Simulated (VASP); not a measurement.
OSZICAR of a VASP run on Zn36O35:

OSZICAR:
```
...
RMM:   6    -0.313511069061E+03   -0.73263E-05   -0.11704E-04  1431   0.187E-02    0.378E-02
RMM:   7    -0.313511062220E+03    0.68413E-05   -0.20371E-05   995   0.828E-03
  14 F= -.31351106E+03 E0= -.31351106E+03  d E =-.322880E-01  mag=     1.0000
       N       E                     dE             d eps       ncg     rms          rms(c)
DAV:   1    -0.313512055798E+03   -0.98674E-03   -0.10516E+01  1584   0.581E+00    0.418E-01
RMM:   2    -0.313522978814E+03   -0.10923E-01   -0.11790E-01  1544   0.755E-01    0.300E-01
RMM:   3    -0.313523657637E+03   -0.67882E-03   -0.15008E-02  1544   0.271E-01    0.159E-01
RMM:   4    -0.313523605275E+03    0.52362E-04   -0.20303E-03  1568   0.110E-01    0.124E-01
RMM:   5    -0.313523528097E+03    0.77179E-04   -0.54836E-04  1544   0.519E-02    0.395E-02
RMM:   6    -0.313523537101E+03   -0.90043E-05   -0.14862E-04  1450   0.213E-02    0.230E-02
RMM:   7    -0.313523534423E+03    0.26776E-05   -0.21711E-05  1017   0.870E-03
  15 F= -.31352353E+03 E0= -.31352353E+03  d E =-.124722E-01  mag=     1.0000
       N       E                     dE             d eps       ncg     rms          rms(c)
DAV:   1    -0.313521682713E+03    0.18544E-02   -0.39124E+00  1600   0.355E+00    0.253E-01
RMM:   2    -0.313525804635E+03   -0.41219E-02   -0.44452E-02  1544   0.465E-01    0.183E-01
RMM:   3    -0.313526062236E+03   -0.25760E-03   -0.56881E-03  1544   0.166E-01    0.987E-02
RMM:   4    -0.313526040610E+03    0.21626E-04   -0.76580E-04  1563   0.675E-02    0.764E-02
RMM:   5    -0.313526011331E+03    0.29279E-04   -0.21140E-04  1504   0.320E-02    0.241E-02
RMM:   6    -0.313526015346E+03   -0.40148E-05   -0.56482E-05  1247   0.131E-02
  16 F= -.31352602E+03 E0= -.31352602E+03  d E =-.149531E-01  mag=     1.0000
       N       E                     dE             d eps       ncg     rms          rms(c)
DAV:   1    -0.313522663729E+03    0.33476E-02   -0.77936E+00  1552   0.505E+00    0.410E-01
RMM:   2    -0.313533496693E+03   -0.10833E-01   -0.11770E-01  1544   0.698E-01    0.260E-01
RMM:   3    -0.313534097863E+03   -0.60117E-03   -0.14263E-02  1544   0.254E-01    0.149E-01
RMM:   4    -0.313534053673E+03    0.44190E-04   -0.17959E-03  1558   0.101E-01    0.970E-02
RMM:   5    -0.313533989721E+03    0.63953E-04   -0.44267E-04  1535   0.495E-02    0.433E-02
RMM:   6    -0.313533998704E+03   -0.89832E-05   -0.14702E-04  1417   0.212E-02    0.202E-02
RMM:   7    -0.313533995208E+03    0.34958E-05   -0.20441E-05   981   0.905E-03
  17 F= -.31353400E+03 E0= -.31353400E+03  d E =-.797986E-02  mag=     1.0000
       N       E                     dE             d eps       ncg     rms          rms(c)
DAV:   1    -0.313532732470E+03    0.12662E-02   -0.14236E+00  1648   0.215E+00    0.173E-01
RMM:   2    -0.313534744381E+03   -0.20119E-02   -0.21855E-02  1544   0.303E-01    0.110E-01
RMM:   3    -0.313534853791E+03   -0.10941E-03   -0.26743E-03  1544   0.110E-01    0.658E-02
RMM:   4    -0.313534843816E+03    0.99756E-05   -0.34594E-04  1533   0.442E-02    0.429E-02
RMM:   5    -0.313534830866E+03    0.12950E-04   -0.85677E-05  1364   0.214E-02    0.184E-02
RMM:   6    -0.313534832895E+03   -0.20291E-05   -0.27861E-05  1059   0.913E-03
  18 F= -.31353483E+03 E0= -.31353483E+03  d E =-.881755E-02  mag=     1.0000
       N       E                     dE             d eps       ncg     rms          rms(c)
DAV:   1    -0.313529950887E+03    0.48800E-02   -0.62781E+00  1552   0.461E+00    0.358E-01
RMM:   2    -0.313539168086E+03   -0.92172E-02   -0.97777E-02  1544   0.641E-01    0.225E-01
RMM:   3    -0.313539772572E+03   -0.60449E-03   -0.12189E-02  1544   0.238E-01    0.116E-01
RMM:   4    -0.313539772940E+03   -0.36876E-06   -0.15017E-03  1569   0.929E-02    0.100E-01
RMM:   5    -0.313539716865E+03    0.56076E-04   -0.37123E-04  1521   0.424E-02    0.334E-02
RMM:   6    -0.313539726477E+03   -0.96121E-05   -0.10631E-04  1417   0.182E-02    0.227E-02
RMM:   7    -0.313539723764E+03    0.27123E-05   -0.19621E-05   990   0.820E-03
  19 F= -.31353972E+03 E0= -.31353972E+03  d E =-.489087E-02  mag=     1.0000
       N       E                     dE             d eps       ncg     rms          rms(c)
DAV:   1    -0.313538056786E+03    0.16697E-02   -0.14250E+00  1600   0.220E+00    0.166E-01
RMM:   2    -0.313540183076E+03   -0.21263E-02   -0.22509E-02  1544   0.308E-01    0.108E-01
RMM:   3    -0.313540320821E+03   -0.13774E-03   -0.28182E-03  1544   0.114E-01    0.580E-02
RMM:   4    -0.313540318378E+03    0.24425E-05   -0.35079E-04  1537   0.449E-02    0.504E-02
RMM:   5    -0.313540303787E+03    0.14591E-04   -0.92622E-05  1397   0.208E-02    0.166E-02
RMM:   6    -0.313540306399E+03   -0.26113E-05   -0.25241E-05  1031   0.879E-03
  20 F= -.31354031E+03 E0= -.31354031E+03  d E =-.547350E-02  mag=     1.0000
       N       E                     dE             d eps       ncg     rms          rms(c)
DAV:   1    -0.313537981300E+03    0.23225E-02   -0.42229E+00  1568   0.384E+00    0.279E-01
RMM:   2    -0.313543009660E+03   -0.50284E-02   -0.54164E-02  1544   0.492E-01    0.198E-01
RMM:   3    -0.313543336068E+03   -0.32641E-03   -0.67584E-03  1544   0.179E-01    0.102E-01
RMM:   4    -0.313543309609E+03    0.26458E-04   -0.78475E-04  1552   0.690E-02    0.845E-02
RMM:   5    -0.313543275228E+03    0.34382E-04   -0.22478E-04  1522   0.338E-02    0.289E-02
RMM:   6    -0.313543280964E+03   -0.57363E-05   -0.67534E-05  1327   0.146E-02
  21 F= -.31354328E+03 E0= -.31354328E+03  d E =-.297457E-02  mag=     1.0000
       N       E                     dE             d eps       ncg     rms          rms(c)
DAV:   1    -0.313542021154E+03    0.12541E-02   -0.10656E+00  1632   0.193E+00    0.144E-01
RMM:   2    -0.313543312706E+03   -0.12916E-02   -0.13898E-02  1544   0.249E-01    0.102E-01
RMM:   3    -0.313543399228E+03   -0.86522E-04   -0.17419E-03  1544   0.907E-02    0.521E-02
RMM:   4    -0.313543393976E+03    0.52513E-05   -0.20532E-04  1514   0.353E-02    0.432E-02
RMM:   5    -0.313543386216E+03    0.77601E-05   -0.57830E-05  1283   0.171E-02
  22 F= -.31354339E+03 E0= -.31354339E+03  d E =-.307982E-02  mag=     1.0000
       N       E                     dE             d eps       ncg     rms          rms(c)
DAV:   1    -0.313543304949E+03    0.89028E-04   -0.13042E-01  1680   0.676E-01    0.452E-02
RMM:   2    -0.313543461435E+03   -0.15649E-03   -0.16940E-03  1544   0.879E-02    0.312E-02
RMM:   3    -0.313543469745E+03   -0.83098E-05   -0.20755E-04  1509   0.316E-02    0.183E-02
RMM:   4    -0.313543468095E+03    0.16496E-05   -0.24994E-05   950   0.126E-02
  23 F= -.31354347E+03 E0= -.31354347E+03  d E =-.316170E-02  mag=     1.0000
       N       E                     dE             d eps       ncg     rms          rms(c)
DAV:   1    -0.313541402755E+03    0.20670E-02   -0.31978E+00  1568   0.335E+00    0.225E-01
RMM:   2    -0.313544836755E+03   -0.34340E-02   -0.36817E-02  1544   0.408E-01    0.144E-01
RMM:   3    -0.313545076986E+03   -0.24023E-03   -0.46780E-03  1544   0.146E-01    0.790E-02
RMM:   4    -0.313545069279E+03    0.77069E-05   -0.53219E-04  1548   0.552E-02    0.578E-02
RMM:   5    -0.313545053965E+03    0.15314E-04   -0.14111E-04  1442   0.268E-02    0.194E-02
RMM:   6    -0.313545058090E+03   -0.41247E-05   -0.39214E-05  1129   0.115E-02
  24 F= -.31354506E+03 E0= -.31354506E+03  d E =-.158999E-02  mag=     1.0000
       N       E                     dE             d eps       ncg     rms          rms(c)
DAV:   1    -0.313544863436E+03    0.19053E-03   -0.17536E-01  1640   0.785E-01    0.561E-02
RMM:   2    -0.313545058770E+03   -0.19533E-03   -0.20859E-03  1544   0.969E-02    0.359E-02
RMM:   3    -0.313545073657E+03   -0.14887E-04   -0.26839E-04  1526   0.351E-02    0.192E-02
RMM:   4    -0.313545073915E+03   -0.25806E-06   -0.33804E-05  1087   0.139E-02
  25 F= -.31354507E+03 E0= -.31354507E+03  d E =-.160582E-02  mag=     1.0000
       N       E                     dE             d eps       ncg     rms          rms(c)
DAV:   1    -0.313542209837E+03    0.28638E-02   -0.20460E+00  1576   0.273E+00    0.216E-01
RMM:   2    -0.313545658882E+03   -0.34490E-02   -0.37388E-02  1544   0.399E-01    0.132E-01
RMM:   3    -0.313545858897E+03   -0.20001E-03   -0.46566E-03  1544   0.147E-01    0.722E-02
RMM:   4    -0.313545843771E+03    0.15125E-04   -0.51203E-04  1558   0.528E-02    0.544E-02
RMM:   5    -0.313545819599E+03    0.24172E-04   -0.13625E-04  1460   0.266E-02    0.209E-02
RMM:   6    -0.313545822804E+03   -0.32051E-05   -0.47037E-05  1193   0.122E-02
  26 F= -.31354582E+03 E0= -.31354582E+03  d E =-.748889E-03  mag=     1.0000
       N       E                     dE             d eps       ncg     rms          rms(c)
DAV:   1    -0.313545800666E+03    0.18933E-04   -0.27702E-02  1728   0.317E-01    0.228E-02
RMM:   2    -0.313545843091E+03   -0.42425E-04   -0.46094E-04  1540   0.448E-02    0.130E-02
RMM:   3    -0.313545845391E+03   -0.23004E-05   -0.56893E-05  1169   0.161E-02    0.718E-03
RMM:   4    -0.313545845069E+03    0.32195E-06   -0.53533E-06   876   0.577E-03
  27 F= -.31354585E+03 E0= -.31354585E+03  d E =-.771154E-03  mag=     1.0000
       N       E                     dE             d eps       ncg     rms          rms(c)
DAV:   1    -0.313545002957E+03    0.84243E-03   -0.56920E-01  1584   0.144E+00    0.130E-01
RMM:   2    -0.313546130995E+03   -0.11280E-02   -0.12122E-02  1544   0.227E-01    0.868E-02
RMM:   3    -0.313546203728E+03   -0.72734E-04   -0.15248E-03  1544   0.836E-02    0.439E-02
RMM:   4    -0.313546197975E+03    0.57531E-05   -0.16233E-04  1465   0.298E-02    0.341E-02
RMM:   5    -0.313546190047E+03    0.79281E-05   -0.44779E-05  1177   0.156E-02
  28 F= -.31354619E+03 E0= -.31354619E+03  d E =-.344978E-03  mag=     1.0000
```

Question: Which electronic solver shows in the log?

Answer: Both blocked Davidson and RMM-DIIS: each ionic step shown in full opens with one Davidson step (DAV) and goes on with RMM-DIIS (RMM). The INCAR had ALGO = Fast.

Question: How was spin treated?

Answer: Collinear spin (ISPIN = 2): the summary line carries one mag value, 1.00 μB in the cell.

Question: Can the final energy be trusted as converged?

Answer: The run converged. It stopped with EDIFF = 1E-5, NELM = 100, NSW = 60 and EDIFFG = -0.03 after 28 ionic steps (PBE GGA, plane waves, VASP's PBE PAW potentials (set 64)).  The cell is charged, with a uniform compensating background. The supercell is sampled at Γ alone, which is coarse: total energies, pressure and levels can be off, energies of defects by several tenths of an eV.

The cell is a supercell with a defect, built from ZnO (wurtzite): vac_O, charge +1. The total moment is imposed (NUPDOWN), so this need not be the lowest spin state. The site moments are spread over all the zinc atoms (0.007 to 0.016 μB each): the odd electron sits in a delocalised, conduction-band-like state, not in a level bound at the vacancy, so the energy isn't that of a localised singly charged vacancy.
